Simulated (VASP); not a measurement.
# SrHgO3 (Pm-3m) in VASP: single point with PBEsol

Aim: the single point of SrHgO3 with PBEsol.

Everything below comes from runs of VASP 6.6.1. Logs are shortened: lines on timing, memory, paths and dates and some standing lists are left out, and cuts for length are marked.

## 1. The cell of the first run

Symmetry: Pm-3m, No. 221, cubic system. The conventional cell has a = 4.139 Å, b = 4.139 Å, c = 4.139 Å, α = 90.00°, β = 90.00°, γ = 90.00°. Within 3.9 Å of Sr (site symmetry m-3m) lie 12 O at 2.93 Å and 8 Hg at 3.58 Å. Hg (site symmetry m-3m) has 6 O at 2.07 Å within 2.7 Å. Within 2.7 Å of O (site symmetry 4/mmm) lie 2 Hg at 2.07 Å.

## 2. Single point, PBEsol

The input, INCAR:

```
PREC     = Accurate       # precision mode
ENCUT    = 600            # plane-wave cutoff, eV
EDIFF    = 1E-6           # SCF threshold, eV
ISMEAR   = -1             # smearing method
SIGMA    = 0.05           # smearing width, eV
LREAL    = False          # projectors in reciprocal space
LASPH    = True           # aspherical terms in the spheres
NELM     = 120            # most SCF steps
ALGO     = Normal         # electronic algorithm
ISIF     = 2              # what is computed and relaxed
LWAVE    = False          # write WAVECAR
LCHARG   = False          # write CHGCAR
GGA      = PS             # functional
NBANDS   = 28             # bands
GGA_COMPAT= False
```

The input, KPOINTS:

```
regular mesh
0
Gamma
  5 5 5
```

The input, POSCAR:

```
SrHgO3
1.0
    4.1387962067      0.0000000000      0.0000000000
    0.0000000000      4.1387962067      0.0000000000
    0.0000000000      0.0000000000      4.1387962067
Sr Hg O
1 1 3
Direct
    0.0000000000      0.0000000000      0.0000000000
    0.5000000000      0.5000000000      0.5000000000
    0.5000000000      0.5000000000      0.0000000000
    0.0000000000      0.5000000000      0.5000000000
    0.5000000000      0.0000000000      0.5000000000
```

Potentials or basis: VASP PAW PBE potentials, release 64 (Sr_sv, Hg, O).

Launch:

```bash
$ cat potpaw_PBE.64/Sr_sv/POTCAR potpaw_PBE.64/Hg/POTCAR potpaw_PBE.64/O/POTCAR > POTCAR
$ mpirun -np 1 vasp_std > vasp.out
```

OUTCAR:

```text
PREC = Accurate
   ENCUT = 600
   EDIFF = 1E-6
   ISMEAR = -1
   LREAL = False
   LASPH = True
   NELM = 120
   ISIF = 2
   GGA = PS

 ion  position               nearest neighbor table
   1  0.000  0.000  0.000-   3 2.93   4 2.93   5 2.93   4 2.93   5 2.93   3 2.93   4 2.93   4 2.93
                             3 2.93   5 2.93   5 2.93   3 2.93   2 3.58   2 3.58   2 3.58   2 3.58
   2  0.500  0.500  0.500-   3 2.07   4 2.07   5 2.07   3 2.07   5 2.07   4 2.07   1 3.58   1 3.58
                             1 3.58   1 3.58   1 3.58   1 3.58   1 3.58   1 3.58
   3  0.500  0.500  0.000-   2 2.07   2 2.07   1 2.93   1 2.93   1 2.93   1 2.93
   4  0.000  0.500  0.500-   2 2.07   2 2.07   1 2.93   1 2.93   1 2.93   1 2.93
   5  0.500  0.000  0.500-   2 2.07   2 2.07   1 2.93   1 2.93   1 2.93   1 2.93

  LATTYP: Found a simple cubic cell.
 ALAT       =     4.1387962067

  Lattice vectors:

 A1 = (   4.1387962067,   0.0000000000,   0.0000000000)
 A2 = (   0.0000000000,   4.1387962067,   0.0000000000)
 A3 = (   0.0000000000,   0.0000000000,   4.1387962067)

Analysis of symmetry for initial positions (statically):
=====================================================================
 Subroutine PRICEL returns:
 Original cell was already a primitive cell.

 Routine SETGRP: Setting up the symmetry group for a
 simple cubic supercell.

 Subroutine GETGRP returns: Found 48 space group operations
 (whereof 48 operations were pure point group operations)
 out of a pool of 48 trial point group operations.

The static configuration has the point symmetry O_h .

Analysis of symmetry for dynamics (positions and initial velocities):
=====================================================================
 Subroutine PRICEL returns:
 Original cell was already a primitive cell.

 Routine SETGRP: Setting up the symmetry group for a
 simple cubic supercell.

 Subroutine GETGRP returns: Found 48 space group operations
 (whereof 48 operations were pure point group operations)
 out of a pool of 48 trial point group operations.

The dynamic configuration has the point symmetry O_h .

 Subroutine INISYM returns: Found 48 space group operations
 (whereof 48 operations are pure point group operations),
 and found     1 'primitive' translations

----------------------------------------------------------------------------------------

                                     Primitive cell

  volume of cell :      70.8961

  direct lattice vectors                    reciprocal lattice vectors
     4.138796207  0.000000000  0.000000000     0.241616149  0.000000000  0.000000000
     0.000000000  4.138796207  0.000000000     0.000000000  0.241616149  0.000000000
     0.000000000  0.000000000  4.138796207     0.000000000  0.000000000  0.241616149

  length of vectors
     4.138796207  4.138796207  4.138796207     0.241616149  0.241616149  0.241616149

  position of ions in fractional coordinates (direct lattice)
     0.000000000  0.000000000  0.000000000
     0.500000000  0.500000000  0.500000000
     0.500000000  0.500000000  0.000000000
     0.000000000  0.500000000  0.500000000
     0.500000000  0.000000000  0.500000000

  ion indices of the primitive-cell ions
   primitive index   ion index
                 1           1
                 2           2
                 3           3
                 4           4
                 5           5

----------------------------------------------------------------------------------------

 KPOINTS: regular mesh

Automatic generation of k-mesh.
 Grid dimensions read from file:
 generate k-points for:    5    5    5

 Generating k-lattice:

  Cartesian coordinates                     Fractional coordinates (reciprocal lattice)
     0.048323230  0.000000000  0.000000000     0.200000000  0.000000000  0.000000000
     0.000000000  0.048323230  0.000000000     0.000000000  0.200000000  0.000000000
     0.000000000  0.000000000  0.048323230     0.000000000  0.000000000  0.200000000

  Length of vectors
     0.048323230  0.048323230  0.048323230

  Shift w.r.t. Gamma in fractional coordinates (k-lattice)
     0.000000000  0.000000000  0.000000000

 Subroutine IBZKPT returns following result:
 ===========================================

 Found     10 irreducible k-points:

 Following reciprocal coordinates:
            Coordinates               Weight
  0.000000  0.000000  0.000000      1.000000
  0.200000  0.000000  0.000000      6.000000
  0.400000  0.000000  0.000000      6.000000
  0.200000  0.200000  0.000000     12.000000
  0.400000  0.200000  0.000000     24.000000
  0.400000  0.400000  0.000000     12.000000
  0.200000  0.200000  0.200000      8.000000
  0.400000  0.200000  0.200000     24.000000
  0.400000  0.400000  0.200000     24.000000
  0.400000  0.400000  0.400000      8.000000
   k-points           NKPTS =     10   k-points in BZ     NKDIM =     10   number of bands    NBANDS=     28
   number of dos      NEDOS =    301   number of ions     NIONS =      5
   total plane-waves  NPLWV =  46656
   dimension x,y,z NGX =    36 NGY =   36 NGZ =   36
   dimension x,y,z NGXF=    72 NGYF=   72 NGZF=   72
   ions per type =               1   1   3
   NGX,Y,Z   is equivalent  to a cutoff of  14.46, 14.46, 14.46 a.u.
   NGXF,Y,Z  is equivalent  to a cutoff of  28.92, 28.92, 28.92 a.u.
 SYSTEM =  unknown system
   PREC   = accura    normal or accurate (medium, high low for compatibility)
   ISTART =      0    job   : 0-new  1-cont  2-samecut
   ICHARG =      2    charge: 1-file 2-atom 10-const
   ISPIN  =      1    spin polarized calculation?
   LNONCOLLINEAR =      F non collinear calculations
   LSORBIT =      F    spin-orbit coupling
   LASPH  =      T    aspherical Exc in radial PAW
   ENCUT  =  600.0 eV  44.10 Ry    6.64 a.u.   8.27  8.27  8.27*2*pi/ulx,y,z
   NELM   =    120;   NELMIN=  2; NELMDL= -5     # of ELM steps
   EDIFF  = 0.1E-05   stopping-criterion for ELM
   LREAL  =      F    real-space projection
   EDIFFG = 0.1E-04   stopping-criterion for IOM
   NSW    =      0    number of steps for IOM
   IBRION =     -1    ionic relax: 0-MD 1-quasi-New 2-CG
   NFREE  =      0    steps in history (QN), initial steepest desc. (CG)
   ISIF   =      2    stress and relaxation
   ISYM   =      2    0-nonsym 1-usesym 2-fastsym
   POTIM  = 0.5000    time-step for ionic-motion
   TEBEG  =    0.0;   TEEND  =   0.0 temperature during run
   PSTRESS=    0.0 pullay stress
   NELECT =      40.0000    total number of electrons
   NUPDOWN=      -1.0000    fix difference up-down
   EMIN   =  10.00;   EMAX   =-10.00  energy-range for DOS
   EFERMI =   0.00;   METHOD = LEGACY
   ISMEAR =    -1;   SIGMA  =   0.05  broadening in eV -4-tet -1-fermi 0-gaus
   EFERMI_NEDOS =   21; number of points for ismear=-14 and -15
   IALGO  =     38    algorithm
   IMIX   =      4    mixing-type and parameters
     AMIX     =   0.40;   BMIX     =  1.00
     AMIX_MAG =   1.60;   BMIX_MAG =  1.00
  volume/ion in A,a.u.               =      14.18        95.69
  Fermi-wavevector in a.u.,A,eV,Ry     =   1.352760  2.556346 24.898116  1.829960
  Thomas-Fermi vector in A             =   2.480072
   LORBIT       =      0    0 simple, 1 ext, 2 COOP (PROOUT), +10 PAW based schemes
   GGA     = PS    functional components
   LHFCALC =     F    Hartree Fock is set to
   AEXX    =    0.0000 exact exchange contribution
   IVDW    =     0    specifies the selected vdW correction
   LEPSILON=     F    determine dielectric tensor
   LRPA    =     F    only Hartree local field effects (RPA)
 non-spin polarized calculation
  energy-cutoff  :      600.00
  volume of cell :       70.90
 maximum number of plane-waves:      2393
 NGX is ok and might be reduce to    36
   NGX = 17   NGY = 17   NGZ = 17

 number of electron      39.9999991 magnetization

 Free energy of the ion-electron system (eV)
  ---------------------------------------------------
  ext. energy  EPLUGINS =         0.00000000
  ---------------------------------------------------
  free energy    TOTEN  =       -23.01947342 eV

  energy without entropy =      -22.99581571  energy(sigma->0) =      -23.00764457

 E-fermi :   2.0166     XC(G=0): -10.9355

 val. band max:        1.9687539353   @ k =   0.2000   0.2000   0.0000
 cond. band min:       2.0776033142   @ k =   0.4000   0.4000   0.2000
 fundamental gap:      0.1088493790
 Fermi energy:         2.0165676096

 k-point     1 :       0.0000    0.0000    0.0000
  band No.  band energies     occupation
      1     -31.1888      2.00000
      2     -15.7802      2.00000
      3     -14.8561      2.00000
      4     -14.8561      2.00000
      5     -13.1565      2.00000
      6     -13.1565      2.00000
[... 20 lines left out ...]
     27       9.4027      0.00000
     28       9.4027      0.00000

 k-point     2 :       0.2000    0.0000    0.0000
  band No.  band energies     occupation
      1     -31.1855      2.00000
      2     -15.7388      2.00000
      3     -14.8490      2.00000
      4     -14.8123      2.00000
      5     -13.1483      2.00000
      6     -13.1483      2.00000
[... 20 lines left out ...]
     27       9.7051      0.00000
     28       9.7051      0.00000

 k-point     3 :       0.4000    0.0000    0.0000
  band No.  band energies     occupation
      1     -31.1799      2.00000
      2     -15.7431      2.00000
      3     -14.8373      2.00000
      4     -14.6081      2.00000
      5     -13.1349      2.00000
      6     -13.1349      2.00000
[... 20 lines left out ...]
     27      10.1937      0.00000
     28      10.6764      0.00000

 k-point     4 :       0.2000    0.2000    0.0000
  band No.  band energies     occupation
      1     -31.1822      2.00000
      2     -15.6522      2.00000
      3     -14.8339      2.00000
      4     -14.8040      2.00000
      5     -13.1392      2.00000
      6     -13.0966      2.00000
[... 144 lines left out ...]
     27      10.3648      0.00000
     28      11.1610      0.00000

 k-point     9 :       0.4000    0.4000    0.2000
  band No.  band energies     occupation
      1     -31.1692      2.00000
      2     -15.1109      2.00000
      3     -14.7246      2.00000
      4     -14.6786      2.00000
      5     -13.1876      2.00000
      6     -13.0724      2.00000
[... 20 lines left out ...]
     27      11.1316      0.00000
     28      11.3205      0.00000

 k-point    10 :       0.4000    0.4000    0.4000
  band No.  band energies     occupation
      1     -31.1646      2.00000
      2     -14.7632      2.00000
      3     -14.5866      2.00000
      4     -14.5866      2.00000
      5     -13.2507      2.00000
      6     -13.2507      2.00000
[... 20 lines left out ...]
     27      10.8437      0.00000
     28      11.8592      0.00000

------------------------ aborting loop because EDIFF is reached ----------------------------------------

  FORCE on cell =-STRESS in cart. coord.  units (eV):
  Direction    XX          YY          ZZ          XY          YZ          ZX
  --------------------------------------------------------------------------------------
  -------------------------------------------------------------------------------------
  Total        1.2936534      1.2936534      1.2936534      0.0000000      0.0000000     -0.0000000
  in kB       29.2352224     29.2352224     29.2352224      0.0000000      0.0000000     -0.0000000
  external PRESSURE =      29.2352224 kB  Pullay stress =       0.0000000 kB

 VOLUME and BASIS-vectors are now :
 -----------------------------------------------------------------------------
  energy-cutoff  :      600.00
  volume of cell :       70.90
      direct lattice vectors                 reciprocal lattice vectors
     4.138796207  0.000000000  0.000000000     0.241616149  0.000000000  0.000000000
     0.000000000  4.138796207  0.000000000     0.000000000  0.241616149  0.000000000
     0.000000000  0.000000000  4.138796207     0.000000000  0.000000000  0.241616149

 POSITION                                       TOTAL-FORCE (eV/Angst)
 -----------------------------------------------------------------------------------
      0.00000      0.00000      0.00000         0.000000      0.000000      0.000000
      2.06940      2.06940      2.06940         0.000000      0.000000      0.000000
      2.06940      2.06940      0.00000         0.000000      0.000000      0.000000
      0.00000      2.06940      2.06940         0.000000      0.000000      0.000000
      2.06940      0.00000      2.06940         0.000000      0.000000      0.000000
 -----------------------------------------------------------------------------------
    total drift:                                0.000000      0.000000      0.000000

  FREE ENERGIE OF THE ION-ELECTRON SYSTEM (eV)
  ---------------------------------------------------
  free  energy   TOTEN  =       -23.0194734176 eV

  energy  without entropy=      -22.9958157139  energy(sigma->0) =      -23.00764457
```

It took 50 s on 1 thread of Intel Xeon 8481C, shared host; peak memory 0.21 GiB.

Results:

* Free energy: -23.0195 eV
* Pressure: 2.9 GPa
* Band gap on the k mesh: zero (bands 20 and 21 overlap by 3.14 eV)

Caveat: the PAW data sets were made with another functional, which shifts forces and pressure a little; spin-orbit coupling is left out, which moves the levels of the heavy elements.

The gap in the log of VASP goes by the Fermi energy; the results here count the filled bands.